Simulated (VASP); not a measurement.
# TlAgS2 (P1) in VASP: a series of runs

Runs on TlAgS2. Level: PBEsol. Tasks: single point.

Everything below comes from runs of VASP 6.6.1. Logs are shortened: lines on timing, memory, paths and dates and some standing lists are left out, and cuts for length are marked.

## (1) The cell of the first run

The typed cell holds 16 atoms: a = 8.275 Å, b = 8.275 Å, c = 6.001 Å, α = 90.00°, β = 90.00°, γ = 90.00°.

## (2) Single point, PBEsol

INCAR reads:

```
SYSTEM = TlAgS2
ALGO = Normal
EDIFF = 1E-6
ENCUT = 520
GGA = PS
ISIF = 2
ISMEAR = -1
LASPH = .TRUE.
LCHARG = .FALSE.
LREAL = Auto
LWAVE = .FALSE.
NBANDS = 86
NELM = 80
PREC = Accurate
SIGMA = 0.069
```

KPOINTS reads:

```
k-points
0
G
  2 2 2
  0 0 0
```

POSCAR reads:

```
TlAgS2
1.0
    8.2746010000      0.0000000000      0.0000000000
    0.0000000000      8.2746010000      0.0000000000
    0.0000000000      0.0000000000      6.0006830000
Ag S Tl
4 8 4
Direct
    0.0368782736     -0.0029020130      0.0249919884
    0.0056152556      0.4843944741      0.0282547837
    0.4966727701      0.0056105424     -0.0071765164
    0.4996564789      0.4722506862     -0.0023867283
   -0.0019881321      0.2371879925      0.2464761095
    0.2514921263      0.0049157657      0.7678360947
    0.0129805655      0.7431961976      0.2244216200
    0.2527503139      0.5060828915      0.7548252424
    0.4909718305      0.2348695726      0.2340840201
    0.7558469587      0.0090488955      0.7515501152
    0.5037082755      0.7452526110      0.2412120420
    0.7563869243      0.5340356592      0.7895427904
    0.2441309255      0.2482507616      0.5140761477
    0.2539159290      0.7564320020      0.4926819164
    0.7195123970      0.2592347353      0.5042719304
    0.7507143849      0.7448989988      0.4872125390
```

Potentials or basis: VASP PAW PBE potentials, release 64 (Ag, S, Tl_d).

Started as:

```sh
$ cat potpaw_PBE.64/Ag/POTCAR potpaw_PBE.64/S/POTCAR potpaw_PBE.64/Tl_d/POTCAR > POTCAR
$ mpirun -np 1 vasp_std > vasp.out
```

OUTCAR:

```text
SYSTEM = TlAgS2
   EDIFF = 1E-6
   ENCUT = 520
   GGA = PS
   ISIF = 2
   ISMEAR = -1
   LASPH = .TRUE.
   LREAL = Auto
   NELM = 80
   PREC = Accurate

 ion  position               nearest neighbor table
   1  0.037  0.997  0.025-   6 2.35   5 2.41   7 2.43  10 2.85
   2  0.006  0.484  0.028-   5 2.43   7 2.44  12 2.54   8 2.63
   3  0.497  0.006  0.993-   9 2.39   6 2.44  10 2.59  11 2.62
   4  0.500  0.472  0.998-   9 2.42  12 2.52   8 2.52  11 2.69
   5  0.998  0.237  0.246-   1 2.41   2 2.43  13 2.60  15 2.78
   6  0.251  0.005  0.768-   1 2.35   3 2.44  13 2.53  14 2.64
   7  0.013  0.743  0.224-   1 2.43   2 2.44  14 2.56  16 2.68
   8  0.253  0.506  0.755-   4 2.52  13 2.58  14 2.60   2 2.63
   9  0.491  0.235  0.234-   3 2.39   4 2.42  15 2.50  13 2.65
  10  0.756  0.009  0.752-  15 2.56   3 2.59  16 2.70   1 2.85
  11  0.504  0.745  0.241-  16 2.52  14 2.56   3 2.62   4 2.69
  12  0.756  0.534  0.790-   4 2.52  16 2.52   2 2.54  15 2.86
  13  0.244  0.248  0.514-   6 2.53   8 2.58   5 2.60   9 2.65  15 3.94  14 4.07
  14  0.254  0.756  0.493-  11 2.56   7 2.56   8 2.60   6 2.64  13 4.07  16 4.11
  15  0.720  0.259  0.504-   9 2.50  10 2.56   5 2.78  12 2.86  13 3.94  16 4.03
  16  0.751  0.745  0.487-  12 2.52  11 2.52   7 2.68  10 2.70  15 4.03  14 4.11

  LATTYP: Found a simple tetragonal cell.
 ALAT       =     8.2746010000
 C/A-ratio  =     0.7251930335

  Lattice vectors:

 A1 = (   8.2746010000,   0.0000000000,   0.0000000000)
 A2 = (   0.0000000000,   8.2746010000,   0.0000000000)
 A3 = (   0.0000000000,   0.0000000000,   6.0006830000)

Analysis of symmetry for initial positions (statically):
=====================================================================
 Subroutine PRICEL returns:
 Original cell was already a primitive cell.

 Routine SETGRP: Setting up the symmetry group for a
 simple tetragonal supercell.

 Subroutine GETGRP returns: Found  1 space group operations
 (whereof  1 operations were pure point group operations)
 out of a pool of 16 trial point group operations.

The static configuration has the point symmetry C_1 .

Analysis of symmetry for dynamics (positions and initial velocities):
=====================================================================
 Subroutine PRICEL returns:
 Original cell was already a primitive cell.

 Routine SETGRP: Setting up the symmetry group for a
 simple tetragonal supercell.

 Subroutine GETGRP returns: Found  1 space group operations
 (whereof  1 operations were pure point group operations)
 out of a pool of 16 trial point group operations.

The dynamic configuration has the point symmetry C_1 .

 Subroutine INISYM returns: Found  1 space group operations
 (whereof  1 operations are pure point group operations),
 and found     1 'primitive' translations

----------------------------------------------------------------------------------------

                                     Primitive cell

  volume of cell :     410.8609

  direct lattice vectors                    reciprocal lattice vectors
     8.274601000  0.000000000  0.000000000     0.120851749  0.000000000  0.000000000
     0.000000000  8.274601000  0.000000000     0.000000000  0.120851749  0.000000000
     0.000000000  0.000000000  6.000683000     0.000000000  0.000000000  0.166647697

  length of vectors
     8.274601000  8.274601000  6.000683000     0.120851749  0.120851749  0.166647697

  position of ions in fractional coordinates (direct lattice)
     0.036878274  0.997097987  0.024991988
     0.005615256  0.484394474  0.028254784
     0.496672770  0.005610542  0.992823484
     0.499656479  0.472250686  0.997613272
     0.998011868  0.237187992  0.246476110
     0.251492126  0.004915766  0.767836095
[... 8 lines left out ...]
     0.719512397  0.259234735  0.504271930
     0.750714385  0.744898999  0.487212539

  ion indices of the primitive-cell ions
   primitive index   ion index
                 1           1
                 2           2
                 3           3
                 4           4
                 5           5
                 6           6
[... 8 lines left out ...]
                15          15
                16          16

----------------------------------------------------------------------------------------

 KPOINTS: k-points

Automatic generation of k-mesh.
 Grid dimensions read from file:
 generate k-points for:    2    2    2

 Generating k-lattice:

  Cartesian coordinates                     Fractional coordinates (reciprocal lattice)
     0.060425874  0.000000000  0.000000000     0.500000000  0.000000000  0.000000000
     0.000000000  0.060425874  0.000000000     0.000000000  0.500000000  0.000000000
     0.000000000  0.000000000  0.083323848     0.000000000  0.000000000  0.500000000

  Length of vectors
     0.060425874  0.060425874  0.083323848

  Shift w.r.t. Gamma in fractional coordinates (k-lattice)
     0.000000000  0.000000000  0.000000000

 Subroutine IBZKPT returns following result:
 ===========================================

 Found      8 irreducible k-points:

 Following reciprocal coordinates:
            Coordinates               Weight
  0.000000  0.000000  0.000000      1.000000
  0.500000  0.000000  0.000000      1.000000
  0.000000  0.500000  0.000000      1.000000
  0.500000  0.500000  0.000000      1.000000
  0.000000  0.000000  0.500000      1.000000
  0.500000  0.000000  0.500000      1.000000
  0.000000  0.500000  0.500000      1.000000
  0.500000  0.500000  0.500000      1.000000
   k-points           NKPTS =      8   k-points in BZ     NKDIM =      8   number of bands    NBANDS=     86
   number of dos      NEDOS =    301   number of ions     NIONS =     16
   total plane-waves  NPLWV = 196608
   dimension x,y,z NGX =    64 NGY =   64 NGZ =   48
   dimension x,y,z NGXF=   128 NGYF=  128 NGZF=   96
   ions per type =               4   8   4
   NGX,Y,Z   is equivalent  to a cutoff of  12.86, 12.86, 13.30 a.u.
   NGXF,Y,Z  is equivalent  to a cutoff of  25.72, 25.72, 26.60 a.u.
 SYSTEM =  TlAgS2
   PREC   = accura    normal or accurate (medium, high low for compatibility)
   ISTART =      0    job   : 0-new  1-cont  2-samecut
   ICHARG =      2    charge: 1-file 2-atom 10-const
   ISPIN  =      1    spin polarized calculation?
   LNONCOLLINEAR =      F non collinear calculations
   LSORBIT =      F    spin-orbit coupling
   LASPH  =      T    aspherical Exc in radial PAW
   ENCUT  =  520.0 eV  38.22 Ry    6.18 a.u.  15.39 15.39 11.16*2*pi/ulx,y,z
   NELM   =     80;   NELMIN=  2; NELMDL= -5     # of ELM steps
   EDIFF  = 0.1E-05   stopping-criterion for ELM
   LREAL  =      T    real-space projection
   EDIFFG = 0.1E-04   stopping-criterion for IOM
   NSW    =      0    number of steps for IOM
   IBRION =     -1    ionic relax: 0-MD 1-quasi-New 2-CG
   NFREE  =      0    steps in history (QN), initial steepest desc. (CG)
   ISIF   =      2    stress and relaxation
   ISYM   =      2    0-nonsym 1-usesym 2-fastsym
   POTIM  = 0.5000    time-step for ionic-motion
   TEBEG  =    0.0;   TEEND  =   0.0 temperature during run
   PSTRESS=    0.0 pullay stress
   NELECT =     144.0000    total number of electrons
   NUPDOWN=      -1.0000    fix difference up-down
   EMIN   =  10.00;   EMAX   =-10.00  energy-range for DOS
   EFERMI =   0.00;   METHOD = LEGACY
   ISMEAR =    -1;   SIGMA  =   0.07  broadening in eV -4-tet -1-fermi 0-gaus
   EFERMI_NEDOS =   21; number of points for ismear=-14 and -15
   IALGO  =     38    algorithm
   IMIX   =      4    mixing-type and parameters
     AMIX     =   0.40;   BMIX     =  1.00
     AMIX_MAG =   1.60;   BMIX_MAG =  1.00
  volume/ion in A,a.u.               =      25.68       173.29
  Fermi-wavevector in a.u.,A,eV,Ry     =   1.154243  2.181204 18.126740  1.332278
  Thomas-Fermi vector in A             =   2.290881
   LORBIT       =      0    0 simple, 1 ext, 2 COOP (PROOUT), +10 PAW based schemes
   GGA     = PS    functional components
   LHFCALC =     F    Hartree Fock is set to
   AEXX    =    0.0000 exact exchange contribution
   IVDW    =     0    specifies the selected vdW correction
   LEPSILON=     F    determine dielectric tensor
   LRPA    =     F    only Hartree local field effects (RPA)
 non-spin polarized calculation
  energy-cutoff  :      520.00
  volume of cell :      410.86
 maximum number of plane-waves:     11084
 NGX is ok and might be reduce to    64
   NGX = 31   NGY = 31   NGZ = 23

 number of electron     143.9999995 magnetization

 Free energy of the ion-electron system (eV)
  ---------------------------------------------------
  ext. energy  EPLUGINS =         0.00000000
  ---------------------------------------------------
  free energy    TOTEN  =       -60.23946441 eV

  energy without entropy =      -60.16998954  energy(sigma->0) =      -60.20472698

 E-fermi :   3.7893     XC(G=0):  -9.3740

 val. band max:        3.7814871176   @ k =   0.0000   0.0000   0.5000
 cond. band min:       3.8230854004   @ k =   0.0000   0.0000   0.0000
 fundamental gap:      0.0415982827
 Fermi energy:         3.7892820260

 k-point     1 :       0.0000    0.0000    0.0000
  band No.  band energies     occupation
      1      -9.6709      2.00000
      2      -9.4925      2.00000
      3      -9.3226      2.00000
      4      -9.2176      2.00000
      5      -9.1260      2.00000
      6      -9.0273      2.00000
[... 76 lines left out ...]
     83       8.3381      0.00000
     84       8.4456      0.00000

 k-point     2 :       0.5000    0.0000    0.0000
  band No.  band energies     occupation
      1      -9.6369      2.00000
      2      -9.5084      2.00000
      3      -9.3058      2.00000
      4      -9.2295      2.00000
      5      -9.1214      2.00000
      6      -9.0263      2.00000
[... 76 lines left out ...]
     83       7.7993      0.00000
     84       7.9686      0.00000

 k-point     3 :       0.0000    0.5000    0.0000
  band No.  band energies     occupation
      1      -9.6270      2.00000
      2      -9.5099      2.00000
      3      -9.3239      2.00000
      4      -9.2213      2.00000
      5      -9.1301      2.00000
      6      -9.0367      2.00000
[... 76 lines left out ...]
     83       7.8419      0.00000
     84       7.8632      0.00000

 k-point     4 :       0.5000    0.5000    0.0000
  band No.  band energies     occupation
      1      -9.6098      2.00000
      2      -9.5027      2.00000
      3      -9.2965      2.00000
      4      -9.2444      2.00000
      5      -9.1259      2.00000
      6      -9.0406      2.00000
[... 76 lines left out ...]
     83       8.3630      0.00000
     84       8.4873      0.00000

 k-point     5 :       0.0000    0.0000    0.5000
  band No.  band energies     occupation
      1      -9.5709      2.00000
      2      -9.5176      2.00000
      3      -9.3048      2.00000
      4      -9.2174      2.00000
      5      -9.1503      2.00000
      6      -9.0344      2.00000
[... 76 lines left out ...]
     83       8.4325      0.00000
     84       8.9355      0.00000

 k-point     6 :       0.5000    0.0000    0.5000
  band No.  band energies     occupation
      1      -9.5669      2.00000
      2      -9.5139      2.00000
      3      -9.2944      2.00000
      4      -9.2165      2.00000
      5      -9.1344      2.00000
      6      -9.0291      2.00000
[... 76 lines left out ...]
     83       8.3644      0.00000
     84       8.4096      0.00000

 k-point     7 :       0.0000    0.5000    0.5000
  band No.  band energies     occupation
      1      -9.5636      2.00000
      2      -9.5102      2.00000
      3      -9.2917      2.00000
      4      -9.2227      2.00000
      5      -9.1425      2.00000
      6      -9.0537      2.00000
[... 76 lines left out ...]
     83       8.2450      0.00000
     84       8.4674      0.00000

 k-point     8 :       0.5000    0.5000    0.5000
  band No.  band energies     occupation
      1      -9.5600      2.00000
      2      -9.5067      2.00000
      3      -9.2769      2.00000
      4      -9.2260      2.00000
      5      -9.1255      2.00000
      6      -9.0515      2.00000
[... 76 lines left out ...]
     83       8.6879      0.00000
     84       8.7795      0.00000
 [bands above 84 left out]

------------------------ aborting loop because EDIFF is reached ----------------------------------------

  FORCE on cell =-STRESS in cart. coord.  units (eV):
  Direction    XX          YY          ZZ          XY          YZ          ZX
  --------------------------------------------------------------------------------------
  -------------------------------------------------------------------------------------
  Total       -2.8724747     -1.7454141     -3.3488121     -0.0818767     -1.4926187      1.2053891
  in kB      -11.2013919     -6.8063496    -13.0588988     -0.3192834     -5.8205584      4.7004891
  external PRESSURE =     -10.3555468 kB  Pullay stress =       0.0000000 kB

 VOLUME and BASIS-vectors are now :
 -----------------------------------------------------------------------------
  energy-cutoff  :      520.00
  volume of cell :      410.86
      direct lattice vectors                 reciprocal lattice vectors
     8.274601000  0.000000000  0.000000000     0.120851749  0.000000000  0.000000000
     0.000000000  8.274601000  0.000000000     0.000000000  0.120851749  0.000000000
     0.000000000  0.000000000  6.000683000     0.000000000  0.000000000  0.166647697

 POSITION                                       TOTAL-FORCE (eV/Angst)
 -----------------------------------------------------------------------------------
      0.30515      8.25059      0.14997        -0.662603     -0.042688     -0.036312
      0.04646      4.00817      0.16955         0.075028     -0.049036     -0.339671
      4.10977      0.04642      5.95762         0.477027     -0.546953     -0.220450
      4.13446      3.90769      5.98636        -0.015030      0.408856     -0.098448
      8.25815      1.96264      1.47903        -0.249969      0.372770      0.374045
      2.08100      0.04068      4.60754         0.293276     -0.354818     -0.400112
[... 8 lines left out ...]
      5.95368      2.14506      3.02598         0.922254      0.226240      0.575882
      6.21186      6.16374      2.92361         0.320709      0.626555      0.213641
 -----------------------------------------------------------------------------------
    total drift:                                0.011997      0.008902     -0.000282

  FREE ENERGIE OF THE ION-ELECTRON SYSTEM (eV)
  ---------------------------------------------------
  free  energy   TOTEN  =       -60.2394644150 eV

  energy  without entropy=      -60.1699895445  energy(sigma->0) =      -60.20472698
```

Wall time 11 min (1 thread of Oxide Virtual Turin-like, shared host); peak memory 0.51 GiB.

Results:

- Free energy: -60.2395 eV
- Pressure: -1.0 GPa
- Largest force: 1.111 eV/Å

Forces in eV/Å, atoms in the order of the input:
```
Ag  -0.663 -0.043 -0.036
Ag   0.075 -0.049 -0.340
Ag   0.477 -0.547 -0.220
Ag  -0.015  0.409 -0.098
S   -0.250  0.373  0.374
S    0.293 -0.355 -0.400
S   -0.418  0.039  0.420
S   -0.091 -0.156  0.189
S   -0.391  0.421  0.117
S    0.021 -0.258  0.133
S   -0.071 -0.003 -0.503
S   -0.059 -1.008 -0.323
Tl  -0.186  0.375 -0.329
Tl   0.034 -0.051  0.228
Tl   0.922  0.226  0.576
Tl   0.321  0.627  0.214
```

Stress tensor (GPa, compression positive):
```
-1.12 -0.03  0.47
-0.03 -0.68 -0.58
 0.47 -0.58 -1.31
```

Caveat: the k points lie up to 0.52 Å⁻¹ apart; the PAW data sets were made with another functional, which shifts forces and pressure a little; spin-orbit coupling is left out, which moves the levels of the heavy elements.

(Part 1 of 2 ends here.)
